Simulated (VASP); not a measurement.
# InHICl: screened Coulomb integrals of an active space by constrained RPA

InHICl, molecule in box, 4 atoms in the cell. PBE, constrained RPA for the effective Coulomb interaction; PAW potentials Cl_GW, In_d_GW, I_GW, H_GW (PBE set).

Room added around the molecule (Å): 8; Target states: HOMO-1 to LUMO+1; Empty bands asked for: 368; Cutoff of the response function (eV): 80.

## Input

INCAR.step1:
```
SYSTEM = InHICl
ENCUT = 420
PREC = Accurate
ISMEAR = -1
SIGMA = 0.02
LASPH = .TRUE.
EDIFF = 1E-7
GGA = PE
ALGO = Normal
NELM = 150
LWAVE = .TRUE.
LCHARG = .FALSE.
```

INCAR.step2, as INCAR.step1 but for:
```
- NELM = 150
+ NELM = 40
+ NELMIN = 12
+ NBANDS = 382
+ LOPTICS = .TRUE.
```

INCAR.step3:
```
ENCUT = 420 ; PREC = Accurate
ISMEAR = -1 ; SIGMA = 0.02
LASPH = T ; GGA = PE
ALGO = CRPA ; NBANDS = 384
ENCUTGW = 80 ; PRECFOCK = Fast
LOCALIZED_BASIS = BLOCH ; LWAVE = F
LCHARG = F ; NCRPA_BANDS = 13 14 15 16
NTARGET_STATES = 13 14 15 16
```

KPOINTS:
```
k-points
0
Gamma
  1 1 1
```

POSCAR:
```
InHICl
1.0
   10.9300000000      0.0000000000      0.0000000000
    0.0000000000     11.8900000000      0.0000000000
    0.0000000000      0.0000000000      9.4300000000
Cl In I H
1 1 1 1
Direct
    0.3658463000      0.5534062200      0.4244379700
    0.5565965200      0.5443145500      0.5318716900
    0.6325709000      0.3365517300      0.5755620300
    0.6341537000      0.6634482700      0.5749999900
```

Commands (each step's output is kept before the next begins):
```
cat potpaw_PBE.64/Cl_GW/POTCAR potpaw_PBE.64/In_d_GW/POTCAR potpaw_PBE.64/I_GW/POTCAR potpaw_PBE.64/H_GW/POTCAR > POTCAR
cp INCAR.step1 INCAR
mpirun -np 4 vasp_std > vasp.out
cp INCAR.step2 INCAR
mpirun -np 4 vasp_std > vasp.out
cp INCAR.step3 INCAR
mpirun -np 4 vasp_std > vasp.out
```

## Result

- Screened Coulomb integral, mean over all pairs of target states (eV): 5.57
- Bare Coulomb integral, mean over all pairs (eV): 6.86
- Screened exchange between different states, mean (eV): 0.23
- Bare exchange between different states, mean (eV): 0.37

Target levels:

| Band | Energy (eV) | Occupation |
|---|---|---|
| 13 | -6.29 | 1.00 |
| 14 | -6.07 | 1.00 |
| 15 | -2.13 | 0.00 |
| 16 | -2.09 | 0.00 |

Screened density-density integrals (eV):

| Band | 13 | 14 | 15 | 16 |
|---|---|---|---|---|
| 13 | 7.21 | 6.47 | 5.08 | 4.86 |
| 14 | 6.47 | 7.23 | 5.09 | 4.71 |
| 15 | 5.08 | 5.09 | 5.55 | 5.37 |
| 16 | 4.86 | 4.71 | 5.37 | 5.96 |

Screened exchange integrals (eV):

| Band | 13 | 14 | 15 | 16 |
|---|---|---|---|---|
| 13 | 7.21 | 0.38 | 0.12 | 0.26 |
| 14 | 0.38 | 7.23 | 0.16 | 0.04 |
| 15 | 0.12 | 0.16 | 5.55 | 0.41 |
| 16 | 0.26 | 0.04 | 0.41 | 5.96 |

Bare density-density integrals (eV):

| Band | 13 | 14 | 15 | 16 |
|---|---|---|---|---|
| 13 | 9.87 | 8.86 | 5.93 | 5.47 |
| 14 | 8.86 | 10.00 | 5.93 | 5.22 |
| 15 | 5.93 | 5.93 | 6.76 | 6.48 |
| 16 | 5.47 | 5.22 | 6.48 | 7.38 |

VASP 6.6.1 took 142 s on 4 cores (AMD EPYC 9R45 (Zen 5)), a shared host.
